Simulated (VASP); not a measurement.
# ScB2 (Cmcm) in VASP: single point with PBEsol

Aim: the single point of ScB2 with PBEsol.

Program: VASP 6.6.1. These are calculated values, not measurements. Logs are shortened: lines on timing, memory, paths and dates and some standing lists are left out, and cuts for length are marked.

## (1) The cell of the first run

The structure is orthorhombic, space group Cmcm (No. 63). The conventional cell has a = 3.157 Å, b = 12.526 Å, c = 3.130 Å, α = 90.00°, β = 90.00°, γ = 90.00°. Within 2.9 Å of B (site symmetry m2m) lie 6 B at 2.15 to 2.87 Å and 6 Sc at 2.30 to 2.60 Å. B (site symmetry m2m) has 8 B at 2.22 to 2.87 Å and 4 Sc at 2.39 to 2.40 Å within 2.9 Å. Within 3.2 Å of Sc (site symmetry m2m) lie 10 B at 2.30 to 2.60 Å and 6 Sc at 3.08 to 3.16 Å.

## (2) Single point, PBEsol

Input file INCAR:

```
ALGO     = Normal         # electronic algorithm
EDIFF    = 1E-6           # SCF threshold, eV
ENCUT    = 500            # plane-wave cutoff, eV
GGA      = PS             # functional
GGA_COMPAT= F            
ISIF     = 2              # what is computed and relaxed
ISMEAR   = -1             # smearing method
LASPH    = T              # aspherical terms in the spheres
LCHARG   = T              # write CHGCAR
LELF     = T              # ELF
LREAL    = F              # projectors in reciprocal space
LVHAR    = T            
LWAVE    = F              # write WAVECAR
NBANDS   = 26             # bands
NELM     = 120            # most SCF steps
PREC     = Accurate       # precision mode
SIGMA    = 0.1            # smearing width, eV
```

Input file KPOINTS:

```
k-points
0
Gamma
  8 8 8
```

Input file POSCAR:

```
ScB2
1.0
    3.1567560000      0.0000000000      0.0000000000
    1.5783780000     -6.2627910000      0.0000000000
    0.0000000000      0.0000000000     -3.1301060000
B Sc
4 2
Direct
    0.4410000000      0.1180000000      0.7500000000
    0.5590000000      0.8820000000      0.2500000000
    0.7500000000      0.5000000000      0.7500000000
    0.2500000000      0.5000000000      0.2500000000
    0.1060000000      0.7880000000      0.7500000000
    0.8940000000      0.2120000000      0.2500000000
```

Potentials or basis: VASP PAW PBE potentials, release 64 (B, Sc_sv).

Started as:

```bash
cat potpaw_PBE.64/B/POTCAR potpaw_PBE.64/Sc_sv/POTCAR > POTCAR
mpirun -np 1 vasp_std > vasp.out
```

OUTCAR:

```text
EDIFF = 1E-6
   ENCUT = 500
   GGA = PS
   ISIF = 2
   ISMEAR = -1
   LASPH = T
   LREAL = F
   NELM = 120
   PREC = Accurate

 ion  position               nearest neighbor table
   1  0.441  0.118  0.750-   2 2.15   2 2.15   6 2.30   6 2.30   6 2.30   6 2.30   5 2.60   5 2.60

   2  0.559  0.882  0.250-   1 2.15   1 2.15   5 2.30   5 2.30   5 2.30   5 2.30   6 2.60   6 2.60

   3  0.750  0.500  0.750-   6 2.39   6 2.39   5 2.40   5 2.40
   4  0.250  0.500  0.250-   5 2.39   5 2.39   6 2.40   6 2.40
   5  0.106  0.788  0.750-   2 2.30   2 2.30   2 2.30   2 2.30   4 2.39   4 2.39   3 2.40   3 2.40
                             1 2.60   1 2.60   6 3.08   6 3.08
   6  0.894  0.212  0.250-   1 2.30   1 2.30   1 2.30   1 2.30   3 2.39   3 2.39   4 2.40   4 2.40
                             2 2.60   2 2.60   5 3.08   5 3.08

  LATTYP: Found a base centered orthorhombic cell.
 ALAT       =     3.1567560000
 B/A-ratio  =     3.9678651122
 C/A-ratio  =     0.9915577891

  Lattice vectors:

 A1 = (   1.5783780000,   6.2627910000,   0.0000000000)
 A2 = (   1.5783780000,  -6.2627910000,   0.0000000000)
 A3 = (   0.0000000000,   0.0000000000,  -3.1301060000)

Analysis of symmetry for initial positions (statically):
=====================================================================
 Subroutine PRICEL returns:
 Original cell was already a primitive cell.

 Routine SETGRP: Setting up the symmetry group for a
 base centered orthorhombic supercell.

 Subroutine GETGRP returns: Found  8 space group operations
 (whereof  4 operations were pure point group operations)
 out of a pool of  8 trial point group operations.

The static configuration has the point symmetry C_2h.
 The point group associated with its full space group is D_2h.

Analysis of symmetry for dynamics (positions and initial velocities):
=====================================================================
 Subroutine PRICEL returns:
 Original cell was already a primitive cell.

 Routine SETGRP: Setting up the symmetry group for a
 base centered orthorhombic supercell.

 Subroutine GETGRP returns: Found  8 space group operations
 (whereof  4 operations were pure point group operations)
 out of a pool of  8 trial point group operations.

The dynamic configuration has the point symmetry C_2h.
 The point group associated with its full space group is D_2h.

 Subroutine INISYM returns: Found  8 space group operations
 (whereof  4 operations are pure point group operations),
 and found     1 'primitive' translations

----------------------------------------------------------------------------------------

                                     Primitive cell

  volume of cell :      61.8825

  direct lattice vectors                    reciprocal lattice vectors
     3.156756000  0.000000000  0.000000000     0.316780898  0.079836610  0.000000000
     1.578378000 -6.262791000  0.000000000     0.000000000 -0.159673219  0.000000000
     0.000000000  0.000000000 -3.130106000     0.000000000  0.000000000 -0.319477999

  length of vectors
     3.156756000  6.458624329  3.130106000     0.326686427  0.159673219  0.319477999

  position of ions in fractional coordinates (direct lattice)
     0.441000000  0.118000000  0.750000000
     0.559000000  0.882000000  0.250000000
     0.750000000  0.500000000  0.750000000
     0.250000000  0.500000000  0.250000000
     0.106000000  0.788000000  0.750000000
     0.894000000  0.212000000  0.250000000

  ion indices of the primitive-cell ions
   primitive index   ion index
                 1           1
                 2           2
                 3           3
                 4           4
                 5           5
                 6           6

----------------------------------------------------------------------------------------

 KPOINTS: k-points

Automatic generation of k-mesh.
 Grid dimensions read from file:
 generate k-points for:    8    8    8

 Generating k-lattice:

  Cartesian coordinates                     Fractional coordinates (reciprocal lattice)
     0.039597612  0.009979576  0.000000000     0.125000000  0.000000000  0.000000000
     0.000000000 -0.019959152  0.000000000     0.000000000  0.125000000  0.000000000
     0.000000000  0.000000000 -0.039934750     0.000000000  0.000000000  0.125000000

  Length of vectors
     0.040835803  0.019959152  0.039934750

  Shift w.r.t. Gamma in fractional coordinates (k-lattice)
     0.000000000  0.000000000  0.000000000

 Subroutine IBZKPT returns following result:
 ===========================================

 Found    105 irreducible k-points:

 Following reciprocal coordinates:
            Coordinates               Weight
  0.000000  0.000000  0.000000      1.000000
  0.125000  0.000000  0.000000      4.000000
  0.250000  0.000000  0.000000      4.000000
  0.375000  0.000000  0.000000      4.000000
  0.500000  0.000000  0.000000      2.000000
  0.000000  0.125000  0.000000      2.000000
[... 16 lines left out ...]
  0.125000  0.000000  0.125000      8.000000
  0.250000  0.000000  0.125000      8.000000
 [... further k-points ...]
   k-points           NKPTS =    105   k-points in BZ     NKDIM =    105   number of bands    NBANDS=     26
   number of dos      NEDOS =    301   number of ions     NIONS =      6
   total plane-waves  NPLWV =  27648
   dimension x,y,z NGX =    24 NGY =   48 NGZ =   24
   dimension x,y,z NGXF=    48 NGYF=   96 NGZF=   48
   ions per type =               4   2
   NGX,Y,Z   is equivalent  to a cutoff of  12.64, 12.36, 12.75 a.u.
   NGXF,Y,Z  is equivalent  to a cutoff of  25.28, 24.71, 25.49 a.u.
 SYSTEM =  unknown system
   PREC   = accura    normal or accurate (medium, high low for compatibility)
   ISTART =      0    job   : 0-new  1-cont  2-samecut
   ICHARG =      2    charge: 1-file 2-atom 10-const
   ISPIN  =      1    spin polarized calculation?
   LNONCOLLINEAR =      F non collinear calculations
   LSORBIT =      F    spin-orbit coupling
   LASPH  =      T    aspherical Exc in radial PAW
   ENCUT  =  500.0 eV  36.75 Ry    6.06 a.u.   5.76 11.78  5.71*2*pi/ulx,y,z
   NELM   =    120;   NELMIN=  2; NELMDL= -5     # of ELM steps
   EDIFF  = 0.1E-05   stopping-criterion for ELM
   LREAL  =      F    real-space projection
   EDIFFG = 0.1E-04   stopping-criterion for IOM
   NSW    =      0    number of steps for IOM
   IBRION =     -1    ionic relax: 0-MD 1-quasi-New 2-CG
   NFREE  =      0    steps in history (QN), initial steepest desc. (CG)
   ISIF   =      2    stress and relaxation
   ISYM   =      2    0-nonsym 1-usesym 2-fastsym
   POTIM  = 0.5000    time-step for ionic-motion
   TEBEG  =    0.0;   TEEND  =   0.0 temperature during run
   PSTRESS=    0.0 pullay stress
   NELECT =      34.0000    total number of electrons
   NUPDOWN=      -1.0000    fix difference up-down
   EMIN   =  10.00;   EMAX   =-10.00  energy-range for DOS
   EFERMI =   0.00;   METHOD = LEGACY
   ISMEAR =    -1;   SIGMA  =   0.10  broadening in eV -4-tet -1-fermi 0-gaus
   EFERMI_NEDOS =   21; number of points for ismear=-14 and -15
   IALGO  =     38    algorithm
   IMIX   =      4    mixing-type and parameters
     AMIX     =   0.40;   BMIX     =  1.00
     AMIX_MAG =   1.60;   BMIX_MAG =  1.00
  volume/ion in A,a.u.               =      10.31        69.60
  Fermi-wavevector in a.u.,A,eV,Ry     =   1.340845  2.533829 24.461431  1.797864
  Thomas-Fermi vector in A             =   2.469125
   LORBIT       =      0    0 simple, 1 ext, 2 COOP (PROOUT), +10 PAW based schemes
   GGA     = PS    functional components
   LHFCALC =     F    Hartree Fock is set to
   AEXX    =    0.0000 exact exchange contribution
   IVDW    =     0    specifies the selected vdW correction
   LEPSILON=     F    determine dielectric tensor
   LRPA    =     F    only Hartree local field effects (RPA)
 non-spin polarized calculation
  energy-cutoff  :      500.00
  volume of cell :       61.88
 maximum number of plane-waves:      1604
   NGX = 11   NGY = 23   NGZ = 11

 number of electron      33.9999999 magnetization

 Free energy of the ion-electron system (eV)
  ---------------------------------------------------
  ext. energy  EPLUGINS =         0.00000000
  ---------------------------------------------------
  free energy    TOTEN  =       -37.36475867 eV

  energy without entropy =      -37.22127640  energy(sigma->0) =      -37.29301754

 E-fermi :   5.3922     XC(G=0): -11.9951

 val. band max:        5.3905024223   @ k =  -0.3750   0.2500   0.3750
 cond. band min:       5.3953821649   @ k =   0.0000   0.3750   0.1250
 fundamental gap:      0.0048797426
 Fermi energy:         5.3922499569

 k-point     1 :       0.0000    0.0000    0.0000
  band No.  band energies     occupation
      1     -41.6230      2.00000
      2     -41.5725      2.00000
      3     -20.7726      2.00000
      4     -20.3905      2.00000
      5     -20.3336      2.00000
      6     -20.2995      2.00000
[... 18 lines left out ...]
     25      11.0167      0.00000
     26      11.5599      0.00000

 k-point     2 :       0.1250    0.0000    0.0000
  band No.  band energies     occupation
      1     -41.6170      2.00000
      2     -41.5670      2.00000
      3     -20.7582      2.00000
      4     -20.4015      2.00000
      5     -20.3868      2.00000
      6     -20.3445      2.00000
[... 18 lines left out ...]
     25      10.8406      0.00000
     26      11.8944      0.00000

 k-point     3 :       0.2500    0.0000    0.0000
  band No.  band energies     occupation
      1     -41.6025      2.00000
      2     -41.5538      2.00000
      3     -20.7234      2.00000
      4     -20.5609      2.00000
      5     -20.4871      2.00000
      6     -20.3787      2.00000
[... 572 lines left out ...]
 k-point    23 :       0.1250    0.0000    0.1250
  band No.  band energies     occupation
      1     -41.6090      2.00000
      2     -41.5627      2.00000
      3     -20.7392      2.00000
      4     -20.4197      2.00000
      5     -20.3911      2.00000
      6     -20.3386      2.00000
[... 18 lines left out ...]
     25      11.7361      0.00000
     26      12.1086      0.00000

 k-point    24 :       0.2500    0.0000    0.1250
  band No.  band energies     occupation
      1     -41.5945      2.00000
      2     -41.5495      2.00000
      3     -20.7059      2.00000
      4     -20.5491      2.00000
      5     -20.4807      2.00000
      6     -20.4070      2.00000
[... 18 lines left out ...]
     25      11.5699      0.00000
     26      11.7922      0.00000

 [... further k-points ...]

------------------------ aborting loop because EDIFF is reached ----------------------------------------

  FORCE on cell =-STRESS in cart. coord.  units (eV):
  Direction    XX          YY          ZZ          XY          YZ          ZX
  --------------------------------------------------------------------------------------
  -------------------------------------------------------------------------------------
  Total        8.5690773      3.7421864      7.2087583      0.0000000      0.0000000      0.0000000
  in kB      221.8588018     96.8875602    186.6392867      0.0000000      0.0000000      0.0000000
  external PRESSURE =     168.4618829 kB  Pullay stress =       0.0000000 kB

 VOLUME and BASIS-vectors are now :
 -----------------------------------------------------------------------------
  energy-cutoff  :      500.00
  volume of cell :       61.88
      direct lattice vectors                 reciprocal lattice vectors
     3.156756000  0.000000000  0.000000000     0.316780898  0.079836610  0.000000000
     1.578378000 -6.262791000  0.000000000     0.000000000 -0.159673219  0.000000000
     0.000000000  0.000000000 -3.130106000     0.000000000  0.000000000 -0.319477999

 POSITION                                       TOTAL-FORCE (eV/Angst)
 -----------------------------------------------------------------------------------
      1.57838     -0.73901     -2.34758         0.000000      3.173196      0.000000
      3.15676     -5.52378     -0.78253         0.000000     -3.173196     -0.000000
      3.15676     -3.13140     -2.34758        -0.000000     -0.374181     -0.000000
      1.57838     -3.13140     -0.78253         0.000000      0.374181      0.000000
      1.57838     -4.93508     -2.34758        -0.000000     -0.798171     -0.000000
      3.15676     -1.32771     -0.78253         0.000000      0.798171      0.000000
 -----------------------------------------------------------------------------------
    total drift:                                0.000000     -0.000000      0.000000

  FREE ENERGIE OF THE ION-ELECTRON SYSTEM (eV)
  ---------------------------------------------------
  free  energy   TOTEN  =       -37.3647586698 eV

  energy  without entropy=      -37.2212764034  energy(sigma->0) =      -37.29301754
```

Run time: 1.7 min. Hardware: 1 thread of Intel Xeon (Emerald Rapids), shared host; peak memory 0.26 GiB.

What came out:

* Free energy: -37.3648 eV
* Pressure: 16.8 GPa
* Largest force: 3.173 eV/Å
* Band gap on the k mesh: zero (bands 17 and 18 overlap by 1.88 eV)

Forces in eV/Å, atoms in the order of the input:
```
B    0.000  3.173  0.000
B    0.000 -3.173  0.000
B    0.000 -0.374  0.000
B    0.000  0.374  0.000
Sc   0.000 -0.798  0.000
Sc   0.000  0.798  0.000
```

Caveat: the stress differs along the axes, from 10 to 22 GPa; the PAW data sets were made with another functional, which shifts forces and pressure a little.
